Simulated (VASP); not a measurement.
Output of a VASP run:

### OSZICAR
```
       N       E                     dE             d eps       ncg     rms          rms(c)
DAV:   1    -0.104377178246E+03   -0.10438E+03   -0.15226E-03  4635   0.686E-01    0.391E-01
DAV:   2    -0.104425556953E+03   -0.48379E-01   -0.10832E-01  3875   0.584E+00    0.290E+00
DAV:   3    -0.104374893611E+03    0.50663E-01   -0.82801E-02  3520   0.521E+00    0.118E-01
DAV:   4    -0.104376157659E+03   -0.12640E-02   -0.26848E-03  4039   0.393E-01    0.118E-01
DAV:   5    -0.104376197591E+03   -0.39932E-04   -0.37832E-04  3222   0.268E-01    0.146E-02
DAV:   6    -0.104376210551E+03   -0.12960E-04   -0.51687E-05  3149   0.461E-02    0.982E-03
DAV:   7    -0.104376213923E+03   -0.33726E-05   -0.32857E-06  2276   0.178E-02    0.143E-02
DAV:   8    -0.104376219810E+03   -0.58868E-05   -0.18497E-06  2023   0.145E-02    0.912E-03
DAV:   9    -0.104376223536E+03   -0.37259E-05   -0.92725E-07  1930   0.161E-02    0.171E-03
DAV:  10    -0.104376228048E+03   -0.45116E-05   -0.59410E-07  1884   0.427E-03    0.133E-03
DAV:  11    -0.104376230470E+03   -0.24225E-05   -0.19273E-07  1764   0.372E-03    0.873E-04
DAV:  12    -0.104376231175E+03   -0.70514E-06   -0.79021E-08  1666   0.158E-03
   1 F= -.10437623E+03 E0= -.10437640E+03  d E =0.502481E-03  mag=     3.2844
```

OUTCAR:
```
------------------------ aborting loop because EDIFF is reached ----------------------------------------
  FORCE on cell =-STRESS in cart. coord.  units (eV):
  Direction    XX          YY          ZZ          XY          YZ          ZX
  --------------------------------------------------------------------------------------
  Total       -5.0691818     -5.0691822      0.1286211      0.0000000      0.0000000      0.0000000
  in kB      -14.5768700    -14.5768711      0.3698611      0.0000000      0.0000000      0.0000000
  external PRESSURE =      -9.5946267 kB  Pullay stress =       0.0000000 kB
  volume of cell :      557.17
      direct lattice vectors                 reciprocal lattice vectors
     5.044360358  0.000000000  0.000000000     0.198241190  0.114454600  0.000000000
    -2.522180179  4.368544387  0.000000000     0.000000000  0.228909200  0.000000000
     0.000000000  0.000000000 25.283739992     0.000000000  0.000000000  0.039551111
 POSITION                                       TOTAL-FORCE (eV/Angst)
 -----------------------------------------------------------------------------------
     -0.00000      2.91236      8.51130         0.000000     -0.000000     -0.002743
      2.52218      1.45618     10.59852         0.000000     -0.000000     -0.017485
      0.00000      0.00000     12.64187         0.000000     -0.000000     -0.000000
     -0.00000      2.91236     14.68522         0.000000     -0.000000      0.017485
      2.52218      1.45618     16.77244         0.000000     -0.000000      0.002743
      3.78514      0.72701      8.58566        -0.002085      0.001204     -0.003643
      2.52218      2.91453      8.58566         0.000000     -0.002408     -0.003643
      1.25922      0.72701      8.58566         0.002085      0.001204     -0.003643
     -1.25678      3.63796     10.59277        -0.003783      0.002184      0.000045
      0.00000      1.46116     10.59277         0.000000     -0.004368      0.000045
      1.25678      3.63796     10.59277         0.003783      0.002184      0.000045
      1.26109      2.18427     12.64187         0.000000     -0.000000     -0.000000
      2.52218      0.00000     12.64187         0.000000     -0.000000     -0.000000
     -1.26109      2.18427     12.64187         0.000000     -0.000000     -0.000000
      3.77896      0.73058     14.69097         0.003783     -0.002184     -0.000045
      2.52218      2.90739     14.69097        -0.000000      0.004368     -0.000045
      1.26540      0.73058     14.69097        -0.003783     -0.002184     -0.000045
     -1.26296      3.64153     16.69808         0.002085     -0.001204      0.003643
      0.00000      1.45402     16.69808        -0.000000      0.002408      0.003643
      1.26296      3.64153     16.69808        -0.002085     -0.001204      0.003643
 -----------------------------------------------------------------------------------
    total drift:                                0.000000      0.000000      0.000000
  FREE ENERGIE OF THE ION-ELECTRON SYSTEM (eV)
  ---------------------------------------------------
  free  energy   TOTEN  =      -104.3762311752 eV

  energy  without entropy=     -104.3767336562  energy(sigma->0) =     -104.37639867

 total charge

# of ion       s       p       d       tot
------------------------------------------
    1        0.436   0.357   0.000   0.792
    2        0.406   0.396   0.000   0.802
    3        0.406   0.395   0.000   0.801
    4        0.406   0.396   0.000   0.802
    5        0.436   0.357   0.000   0.792
    6        0.480   0.398   8.377   9.255
    7        0.480   0.398   8.377   9.255
    8        0.480   0.398   8.377   9.255
    9        0.491   0.513   8.382   9.386
   10        0.491   0.513   8.382   9.386
   11        0.491   0.513   8.382   9.386
   12        0.493   0.519   8.375   9.386
   13        0.493   0.519   8.375   9.386
   14        0.493   0.519   8.375   9.386
   15        0.491   0.513   8.382   9.386
   16        0.491   0.513   8.382   9.386
   17        0.491   0.513   8.382   9.386
   18        0.480   0.398   8.377   9.255
   19        0.480   0.398   8.377   9.255
   20        0.480   0.398   8.377   9.255
--------------------------------------------------
tot          9.394   8.923 125.681 143.998

 magnetization (x)
...
```
(Selected blocks of OUTCAR.)

### POSCAR
```
Ni3Al(111) slab
1
    5.0443603585     0.0000000000     0.0000000000
   -2.5221801793     4.3685443870     0.0000000000
    0.0000000000     0.0000000000    25.2837399916
Al Ni
5 15
Direct
  0.3333330000   0.6666670000   0.3366313921
  0.6666670000   0.3333330000   0.4191831832
  0.0000000000   0.0000000000   0.5000000000
  0.3333330000   0.6666670000   0.5808168168
  0.6666670000   0.3333330000   0.6633686079
  0.8335804439   0.1664195561   0.3395722998
  0.8335804439   0.6671618880   0.3395722998
  0.3328381120   0.1664195561   0.3395722998
  0.1672368020   0.8327631980   0.4189559016
  0.1672368020   0.3344726040   0.4189559016
  0.6655273960   0.8327631980   0.4189559016
  0.5000000000   0.5000000000   0.5000000000
  0.5000000000   0.0000000000   0.5000000000
  0.0000000000   0.5000000000   0.5000000000
  0.8327631980   0.1672368020   0.5810440984
  0.8327631980   0.6655273960   0.5810440984
  0.3344726040   0.1672368020   0.5810440984
  0.1664195561   0.8335804439   0.6604277002
  0.1664195561   0.3328381120   0.6604277002
  0.6671618880   0.8335804439   0.6604277002
```

Task: Write an INCAR and KPOINTS that could have produced this output.

Result: One answer among several that fit: the input of the run itself, PBE GGA, plane waves, VASP's PBE PAW potentials (set 64).

### INCAR
```
LCHARG = .False.
PREC = Normal
LMAXMIX = 4   # l cut-off of mixed one-centre charges
LDIPOL = .True.
LREAL = Auto
SYSTEM = Ni3Al(111) slab
ISPIN = 2   # spin-polarised
NELMIN = 4
LVHAR = .True.
IDIPOL = 3
LWAVE = .False.
LORBIT = 11   # lm-projected
ISMEAR = 1
LASPH = .True.
DIPOL = 0.5 0.5 0.5
ALGO = Normal
SIGMA = 0.1   # width (eV)
GGA = PE   # PBE
EDIFF = 1E-6   # SCF stop (eV)
MAGMOM = 5*0.0 15*0.5
ENCUT = 400   # plane-wave cut-off (eV)
NELM = 100   # most electronic steps
```

**KPOINTS**
```
Automatic mesh
0
Gamma
6 6 1
0 0 0
```

POTCAR, in this order: Al Ni (PBE.64 set). Program: vasp_std. Read from the step before: WAVECAR.

The cell is a thin slab with vacuum, built from Ni3Al (L1_2): (111) face.
